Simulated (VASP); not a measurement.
# W in VASP: settings compared, part 2 of 2

VASP 6.6.1. The steps go on from the part before.

## Step 4: Work function, PBEsol

INCAR

```
PREC = Accurate
ENCUT = 520
EDIFF = 1E-6
ISMEAR = 0
SIGMA = 0.1
LREAL = F
LASPH = T
NELM = 60
ALGO = Normal
ISIF = 2
LWAVE = F
LCHARG = T
GGA = PS
LELF = T
LVHAR = T
LVACPOTAV = T
```

KPOINTS

```
regular mesh
0
Gamma
  12 12 1
```

POSCAR

```
W
1.0
    3.1650000000      0.0000000000      0.0000000000
    0.0000000000      3.1650000000      0.0000000000
    0.0000000000      0.0000000000     26.6600000000
W
9
Direct
    0.0000000000      0.0000000000      0.2625656414
    0.5000000000      0.5000000000      0.3219242311
    0.0000000000      0.0000000000      0.3812828207
    0.5000000000      0.5000000000      0.4406414104
    0.0000000000      0.0000000000      0.5000000000
    0.5000000000      0.5000000000      0.5593585896
    0.0000000000      0.0000000000      0.6187171793
    0.5000000000      0.5000000000      0.6780757689
    0.0000000000      0.0000000000      0.7374343586
```

Potentials or basis: VASP PAW PBE potentials, release 64 (W_sv).

Command:

```sh
cat potpaw_PBE.64/W_sv/POTCAR > POTCAR
mpirun -np 1 vasp_std > vasp.out
```

OUTCAR:

```text
PREC = Accurate
   ENCUT = 520
   EDIFF = 1E-6
   ISMEAR = 0
   LREAL = F
   LASPH = T
   NELM = 60
   ISIF = 2
   GGA = PS

 ion  position               nearest neighbor table
   1  0.000  0.000  0.263-   2 2.74   2 2.74   2 2.74   2 2.74   3 3.17
   2  0.500  0.500  0.322-   3 2.74   3 2.74   3 2.74   3 2.74   1 2.74   1 2.74   1 2.74   1 2.74
                             4 3.17
   3  0.000  0.000  0.381-   2 2.74   2 2.74   2 2.74   2 2.74   4 2.74   4 2.74   4 2.74   4 2.74
                             1 3.17   5 3.17
   4  0.500  0.500  0.441-   5 2.74   5 2.74   5 2.74   5 2.74   3 2.74   3 2.74   3 2.74   3 2.74
                             6 3.16   2 3.17
   5  0.000  0.000  0.500-   4 2.74   6 2.74   4 2.74   6 2.74   4 2.74   6 2.74   4 2.74   6 2.74
                             3 3.17   7 3.17
   6  0.500  0.500  0.559-   5 2.74   5 2.74   5 2.74   5 2.74   7 2.74   7 2.74   7 2.74   7 2.74
                             4 3.16   8 3.17
   7  0.000  0.000  0.619-   8 2.74   8 2.74   8 2.74   8 2.74   6 2.74   6 2.74   6 2.74   6 2.74
                             5 3.17   9 3.17
   8  0.500  0.500  0.678-   7 2.74   7 2.74   7 2.74   7 2.74   9 2.74   9 2.74   9 2.74   9 2.74
                             6 3.17
   9  0.000  0.000  0.737-   8 2.74   8 2.74   8 2.74   8 2.74   7 3.17

  LATTYP: Found a simple tetragonal cell.
 ALAT       =     3.1650000000
 C/A-ratio  =     8.4233807267

  Lattice vectors:

 A1 = (   3.1650000000,   0.0000000000,   0.0000000000)
 A2 = (   0.0000000000,   3.1650000000,   0.0000000000)
 A3 = (   0.0000000000,   0.0000000000,  26.6600000000)

Analysis of symmetry for initial positions (statically):
=====================================================================
 Subroutine PRICEL returns:
 Original cell was already a primitive cell.

 Routine SETGRP: Setting up the symmetry group for a
 simple tetragonal supercell.

 Subroutine GETGRP returns: Found 16 space group operations
 (whereof 16 operations were pure point group operations)
 out of a pool of 16 trial point group operations.

The static configuration has the point symmetry D_4h.

Analysis of symmetry for dynamics (positions and initial velocities):
[... 156 lines left out ...]
 non-spin polarized calculation
 Gauss-broadening in eV      SIGMA  =   0.10
  energy-cutoff  :      520.00
  volume of cell :      267.06
 maximum number of plane-waves:      7280
 NGX is ok and might be reduce to    24
   NGX = 11   NGY = 11   NGZ = 99

 number of electron     125.9999992 magnetization

 Free energy of the ion-electron system (eV)
  ---------------------------------------------------
  ext. energy  EPLUGINS =         0.00000000
  ---------------------------------------------------
  free energy    TOTEN  =      -118.42220691 eV

  energy without entropy =     -118.38907586  energy(sigma->0) =     -118.40564138

 E-fermi :   4.0595     XC(G=0):  -8.2803

 val. band max:        4.0508359039   @ k =   0.1667   0.0000   0.0000
 cond. band min:       4.0630968079   @ k =   0.3333   0.3333   0.0000
 fundamental gap:      0.0122609040
 Fermi energy:         4.0595191141

 k-point     1 :       0.0000    0.0000    0.0000
  band No.  band energies     occupation
      1     -70.0339      2.00000
      2     -69.9855      2.00000
      3     -69.9645      2.00000
      4     -69.8827      2.00000
      5     -69.8790      2.00000
      6     -69.8281      2.00000
[... 1861 lines left out ...]
     74       7.0397      0.00000
     75       7.1467      0.00000

 [... further k-points ...]

------------------------ aborting loop because EDIFF is reached ----------------------------------------

  FORCE on cell =-STRESS in cart. coord.  units (eV):
  Direction    XX          YY          ZZ          XY          YZ          ZX
  --------------------------------------------------------------------------------------
  -------------------------------------------------------------------------------------
  Total      -11.6240333    -11.6240333     -8.4086941      0.0000000     -0.0000000      0.0000000
  in kB      -69.7364530    -69.7364530    -50.4465609      0.0000000     -0.0000000      0.0000000
  external PRESSURE =     -63.3064889 kB  Pullay stress =       0.0000000 kB

 VOLUME and BASIS-vectors are now :
 -----------------------------------------------------------------------------
  energy-cutoff  :      520.00
  volume of cell :      267.06
      direct lattice vectors                 reciprocal lattice vectors
     3.165000000  0.000000000  0.000000000     0.315955766  0.000000000  0.000000000
     0.000000000  3.165000000  0.000000000     0.000000000  0.315955766  0.000000000
     0.000000000  0.000000000 26.660000000     0.000000000  0.000000000  0.037509377

 POSITION                                       TOTAL-FORCE (eV/Angst)
 -----------------------------------------------------------------------------------
      0.00000      0.00000      7.00000         0.000000      0.000000      1.898471
      1.58250      1.58250      8.58250        -0.000000     -0.000000     -1.628580
      0.00000      0.00000     10.16500         0.000000     -0.000000     -0.050276
      1.58250      1.58250     11.74750         0.000000      0.000000      0.014620
      0.00000      0.00000     13.33000         0.000000      0.000000      0.000000
      1.58250      1.58250     14.91250         0.000000      0.000000     -0.014620
      0.00000      0.00000     16.49500         0.000000      0.000000      0.050276
      1.58250      1.58250     18.07750         0.000000     -0.000000      1.628580
      0.00000      0.00000     19.66000         0.000000      0.000000     -1.898471
 -----------------------------------------------------------------------------------
    total drift:                                0.000000     -0.000000      0.000000

  FREE ENERGIE OF THE ION-ELECTRON SYSTEM (eV)
  ---------------------------------------------------
  free  energy   TOTEN  =      -118.4222069099 eV

  energy  without entropy=     -118.3890758560  energy(sigma->0) =     -118.40564138
```

OSZICAR:

```text
N       E                     dE             d eps       ncg     rms          rms(c)
DAV:   1     0.174153532115E+04    0.17415E+04   -0.78510E+04  4688   0.177E+03
DAV:   2    -0.310528000758E+02   -0.17726E+04   -0.17344E+04  4612   0.574E+02
DAV:   3    -0.122457010813E+03   -0.91404E+02   -0.87433E+02  5083   0.129E+02
[... 23 lines left out ...]
DAV:  27    -0.118422162463E+03   -0.33326E-04   -0.19364E-05  4832   0.239E-02    0.978E-03
DAV:  28    -0.118422190732E+03   -0.28269E-04   -0.44077E-06  3624   0.834E-03    0.114E-02
DAV:  29    -0.118422202118E+03   -0.11386E-04   -0.14430E-06  3208   0.485E-03    0.101E-02
DAV:  30    -0.118422206041E+03   -0.39233E-05   -0.85486E-07  3136   0.354E-03    0.611E-03
DAV:  31    -0.118422206910E+03   -0.86899E-06   -0.37981E-07  2764   0.195E-03
   1 F= -.11842221E+03 E0= -.11840564E+03  d E =-.331311E-01
```

stdout:

```text
POSCAR found type information on POSCAR W
 POSCAR found :  1 types and       9 ions
 scaLAPACK will be used
 -----------------------------------------------------------------------------
|                                                                             |
|                                                                             |
|     You enforced a specific xc type in the INCAR file but a different       |
|     I HOPE YOU KNOW WHAT YOU ARE DOING!                                     |
|                                                                             |
 -----------------------------------------------------------------------------

 LDA part: xc-table for (Slater+PW92), standard interpolation
 POSCAR, INCAR and KPOINTS ok, starting setup
 FFT: planning ... GRIDC
 FFT: planning ... GRID_SOFT
 FFT: planning ... GRID
 WAVECAR not read
 entering main loop
```

It took 8.4 min on 1 thread of Intel Xeon 6975P-C (Granite Rapids), shared host; peak memory 0.55 GiB.

Results:

| Item | Value |
| --- | --- |
| Free energy | -118.4222 eV |
| Largest force | 1.898 eV/Å |
| Band gap on the k mesh | none (metal or under the smearing width) |

Forces in eV/Å, atoms in the order of the input:
```
W    0.000  0.000  1.898
W    0.000  0.000 -1.629
W    0.000  0.000 -0.050
W    0.000  0.000  0.015
W    0.000  0.000  0.000
W    0.000  0.000 -0.015
W    0.000  0.000  0.050
W    0.000  0.000  1.629
W    0.000  0.000 -1.898
```

Levels at points of the mesh, in eV from the Fermi level:
```
           k point  band 60  band 61  band 62  band 63  band 64  band 65  band 66  band 67
(0.00, 0.00, 0.00)    -0.60    -0.60    -0.29    -0.27    -0.07    -0.07    -0.02    -0.01
(0.50, 0.00, 0.00)    -0.60    -0.35    -0.30    -0.08     0.06     0.15     0.71     0.90
(0.50, 0.50, 0.00)     0.10     0.10     1.90     1.92     2.11     2.11     2.20     2.20
```

Caveat: the PAW data sets were made with another functional, which shifts forces and pressure a little.

## Step 5: Work function, RPBE

INCAR: that of step 4 with these lines changed.

```diff
@@ -12,3 +12,3 @@
 LCHARG = T
-GGA = PS
+GGA = RP
 LELF = T
```

KPOINTS is that of step 4.

POSCAR is that of step 4.

Potentials or basis: VASP PAW PBE potentials, release 64 (W_sv).

Command:

```sh
cat potpaw_PBE.64/W_sv/POTCAR > POTCAR
mpirun -np 1 vasp_std > vasp.out
```

OUTCAR:

```text
PREC = Accurate
   ENCUT = 520
   EDIFF = 1E-6
   ISMEAR = 0
   LREAL = F
   LASPH = T
   NELM = 60
   ISIF = 2
   GGA = RP

 ion  position               nearest neighbor table
   1  0.000  0.000  0.263-   2 2.74   2 2.74   2 2.74   2 2.74   3 3.17
   2  0.500  0.500  0.322-   3 2.74   3 2.74   3 2.74   3 2.74   1 2.74   1 2.74   1 2.74   1 2.74
                             4 3.17
   3  0.000  0.000  0.381-   2 2.74   2 2.74   2 2.74   2 2.74   4 2.74   4 2.74   4 2.74   4 2.74
                             1 3.17   5 3.17
   4  0.500  0.500  0.441-   5 2.74   5 2.74   5 2.74   5 2.74   3 2.74   3 2.74   3 2.74   3 2.74
                             6 3.16   2 3.17
   5  0.000  0.000  0.500-   4 2.74   6 2.74   4 2.74   6 2.74   4 2.74   6 2.74   4 2.74   6 2.74
                             3 3.17   7 3.17
   6  0.500  0.500  0.559-   5 2.74   5 2.74   5 2.74   5 2.74   7 2.74   7 2.74   7 2.74   7 2.74
                             4 3.16   8 3.17
   7  0.000  0.000  0.619-   8 2.74   8 2.74   8 2.74   8 2.74   6 2.74   6 2.74   6 2.74   6 2.74
                             5 3.17   9 3.17
   8  0.500  0.500  0.678-   7 2.74   7 2.74   7 2.74   7 2.74   9 2.74   9 2.74   9 2.74   9 2.74
                             6 3.17
   9  0.000  0.000  0.737-   8 2.74   8 2.74   8 2.74   8 2.74   7 3.17

  LATTYP: Found a simple tetragonal cell.
 ALAT       =     3.1650000000
 C/A-ratio  =     8.4233807267

  Lattice vectors:

 A1 = (   3.1650000000,   0.0000000000,   0.0000000000)
 A2 = (   0.0000000000,   3.1650000000,   0.0000000000)
 A3 = (   0.0000000000,   0.0000000000,  26.6600000000)

Analysis of symmetry for initial positions (statically):
=====================================================================
 Subroutine PRICEL returns:
 Original cell was already a primitive cell.

 Routine SETGRP: Setting up the symmetry group for a
 simple tetragonal supercell.

 Subroutine GETGRP returns: Found 16 space group operations
 (whereof 16 operations were pure point group operations)
 out of a pool of 16 trial point group operations.

The static configuration has the point symmetry D_4h.

Analysis of symmetry for dynamics (positions and initial velocities):
=====================================================================
 Subroutine PRICEL returns:
 Original cell was already a primitive cell.

 Routine SETGRP: Setting up the symmetry group for a
 simple tetragonal supercell.

 Subroutine GETGRP returns: Found 16 space group operations
 (whereof 16 operations were pure point group operations)
 out of a pool of 16 trial point group operations.

The dynamic configuration has the point symmetry D_4h.

 Subroutine INISYM returns: Found 16 space group operations
 (whereof 16 operations are pure point group operations),
 and found     1 'primitive' translations

----------------------------------------------------------------------------------------

                                     Primitive cell

  volume of cell :     267.0592

  direct lattice vectors                    reciprocal lattice vectors
     3.165000000  0.000000000  0.000000000     0.315955766  0.000000000  0.000000000
     0.000000000  3.165000000  0.000000000     0.000000000  0.315955766  0.000000000
     0.000000000  0.000000000 26.660000000     0.000000000  0.000000000  0.037509377

  length of vectors
     3.165000000  3.165000000 26.660000000     0.315955766  0.315955766  0.037509377

[... 77 lines left out ...]
   number of dos      NEDOS =    301   number of ions     NIONS =      9
   total plane-waves  NPLWV = 115200
   dimension x,y,z NGX =    24 NGY =   24 NGZ =  200
   dimension x,y,z NGXF=    48 NGYF=   48 NGZF=  400
   ions per type =               9
   NGX,Y,Z   is equivalent  to a cutoff of  12.61, 12.61, 12.47 a.u.
   NGXF,Y,Z  is equivalent  to a cutoff of  25.21, 25.21, 24.94 a.u.
 SYSTEM =  unknown system
   PREC   = accura    normal or accurate (medium, high low for compatibility)
   ISTART =      0    job   : 0-new  1-cont  2-samecut
   ICHARG =      2    charge: 1-file 2-atom 10-const
   ISPIN  =      1    spin polarized calculation?
   LNONCOLLINEAR =      F non collinear calculations
   LSORBIT =      F    spin-orbit coupling
   LASPH  =      T    aspherical Exc in radial PAW
   ENCUT  =  520.0 eV  38.22 Ry    6.18 a.u.   5.88  5.88 49.57*2*pi/ulx,y,z
   NELM   =     60;   NELMIN=  2; NELMDL= -5     # of ELM steps
   EDIFF  = 0.1E-05   stopping-criterion for ELM
   LREAL  =      F    real-space projection
   EDIFFG = 0.1E-04   stopping-criterion for IOM
   NSW    =      0    number of steps for IOM
   IBRION =     -1    ionic relax: 0-MD 1-quasi-New 2-CG
   NFREE  =      0    steps in history (QN), initial steepest desc. (CG)
   ISIF   =      2    stress and relaxation
   ISYM   =      2    0-nonsym 1-usesym 2-fastsym
   POTIM  = 0.5000    time-step for ionic-motion
   TEBEG  =    0.0;   TEEND  =   0.0 temperature during run
   PSTRESS=    0.0 pullay stress
   NELECT =     126.0000    total number of electrons
   NUPDOWN=      -1.0000    fix difference up-down
   EMIN   =  10.00;   EMAX   =-10.00  energy-range for DOS
   EFERMI =   0.00;   METHOD = LEGACY
   ISMEAR =     0;   SIGMA  =   0.10  broadening in eV -4-tet -1-fermi 0-gaus
   EFERMI_NEDOS =   21; number of points for ismear=-14 and -15
   IALGO  =     38    algorithm
   IMIX   =      4    mixing-type and parameters
     AMIX     =   0.40;   BMIX     =  1.00
     AMIX_MAG =   1.60;   BMIX_MAG =  1.00
  volume/ion in A,a.u.               =      29.67       200.24
  Fermi-wavevector in a.u.,A,eV,Ry     =   1.274469  2.408397 22.099539  1.624270
  Thomas-Fermi vector in A             =   2.407235
   LORBIT       =      0    0 simple, 1 ext, 2 COOP (PROOUT), +10 PAW based schemes
   GGA     = RP    functional components
   LHFCALC =     F    Hartree Fock is set to
   AEXX    =    0.0000 exact exchange contribution
   IVDW    =     0    specifies the selected vdW correction
   LEPSILON=     F    determine dielectric tensor
   LRPA    =     F    only Hartree local field effects (RPA)
 non-spin polarized calculation
 Gauss-broadening in eV      SIGMA  =   0.10
  energy-cutoff  :      520.00
  volume of cell :      267.06
 maximum number of plane-waves:      7280
 NGX is ok and might be reduce to    24
   NGX = 11   NGY = 11   NGZ = 99

 number of electron     125.9999992 magnetization

 Free energy of the ion-electron system (eV)
  ---------------------------------------------------
  ext. energy  EPLUGINS =         0.00000000
  ---------------------------------------------------
  free energy    TOTEN  =      -106.53702658 eV

  energy without entropy =     -106.50371760  energy(sigma->0) =     -106.52037209

 E-fermi :   4.3117     XC(G=0):  -8.1965

 val. band max:        4.3088970933   @ k =   0.0000   0.0000   0.0000
 cond. band min:       4.3202804442   @ k =   0.0000   0.0000   0.0000
 fundamental gap:      0.0113833509
 Fermi energy:         4.3117314551

 k-point     1 :       0.0000    0.0000    0.0000
  band No.  band energies     occupation
      1     -69.8477      2.00000
      2     -69.7993      2.00000
      3     -69.7785      2.00000
      4     -69.6855      2.00000
      5     -69.6810      2.00000
      6     -69.6404      2.00000
[... 1861 lines left out ...]
     74       7.3302      0.00000
     75       7.4341      0.00000

 [... further k-points ...]

------------------------ aborting loop because EDIFF is reached ----------------------------------------

  FORCE on cell =-STRESS in cart. coord.  units (eV):
  Direction    XX          YY          ZZ          XY          YZ          ZX
  --------------------------------------------------------------------------------------
  -------------------------------------------------------------------------------------
  Total       -0.7923170     -0.7923170      1.2837846      0.0000000      0.0000000      0.0000000
  in kB       -4.7533741     -4.7533741      7.7018521      0.0000000      0.0000000      0.0000000
  external PRESSURE =      -0.6016320 kB  Pullay stress =       0.0000000 kB

 VOLUME and BASIS-vectors are now :
 -----------------------------------------------------------------------------
  energy-cutoff  :      520.00
  volume of cell :      267.06
      direct lattice vectors                 reciprocal lattice vectors
     3.165000000  0.000000000  0.000000000     0.315955766  0.000000000  0.000000000
     0.000000000  3.165000000  0.000000000     0.000000000  0.315955766  0.000000000
     0.000000000  0.000000000 26.660000000     0.000000000  0.000000000  0.037509377

 POSITION                                       TOTAL-FORCE (eV/Angst)
 -----------------------------------------------------------------------------------
      0.00000      0.00000      7.00000        -0.000000      0.000000      1.193382
      1.58250      1.58250      8.58250        -0.000000     -0.000000     -1.712517
      0.00000      0.00000     10.16500        -0.000000      0.000000     -0.045902
      1.58250      1.58250     11.74750        -0.000000     -0.000000      0.012680
      0.00000      0.00000     13.33000        -0.000000      0.000000     -0.000000
      1.58250      1.58250     14.91250         0.000000     -0.000000     -0.012680
      0.00000      0.00000     16.49500        -0.000000      0.000000      0.045902
      1.58250      1.58250     18.07750        -0.000000     -0.000000      1.712517
      0.00000      0.00000     19.66000        -0.000000      0.000000     -1.193382
 -----------------------------------------------------------------------------------
    total drift:                                0.000000     -0.000000      0.000000

  FREE ENERGIE OF THE ION-ELECTRON SYSTEM (eV)
  ---------------------------------------------------
  free  energy   TOTEN  =      -106.5370265833 eV

  energy  without entropy=     -106.5037176036  energy(sigma->0) =     -106.52037209
```

Wall time 7.6 min (1 thread of Intel Xeon 6975P-C (Granite Rapids), shared host); peak memory 0.55 GiB.

Results:

* Free energy: -106.5370 eV
* Largest force: 1.713 eV/Å
* Band gap on the k mesh: none (metal or under the smearing width)

Forces in eV/Å, atoms in the order of the input:
```
W    0.000  0.000  1.193
W    0.000  0.000 -1.713
W    0.000  0.000 -0.046
W    0.000  0.000  0.013
W    0.000  0.000  0.000
W    0.000  0.000 -0.013
W    0.000  0.000  0.046
W    0.000  0.000  1.713
W    0.000  0.000 -1.193
```

Caveat: the PAW data sets were made with another functional, which shifts forces and pressure a little. Spin-orbit coupling is left out, which matters for the levels of W.

## Step 6: Overview

| level | potentials or basis | gap on the mesh (eV) | largest force (eV/Å) |
| --- | --- | --- | --- |
| PBE | VASP PAW PBE potentials, release 64 (W_sv) | none | 1.69 |
| LDA | VASP PAW LDA potentials, release 64 (W_sv) | none | 2.16 |
| PBEsol | VASP PAW PBE potentials, release 64 (W_sv) | none | 1.90 |
| RPBE | VASP PAW PBE potentials, release 64 (W_sv) | none | 1.71 |

Alike in all rows: task work function; no spin polarisation; cell as given; k mesh 12 × 12 × 1; cutoff (eV) 520; smearing gaussian 0.1 eV.

Caveats: the PAW data sets were made with another functional, which shifts forces and pressure a little (some runs).

Total energies depend on the potentials used, so only differences within one code and one set of settings carry meaning.
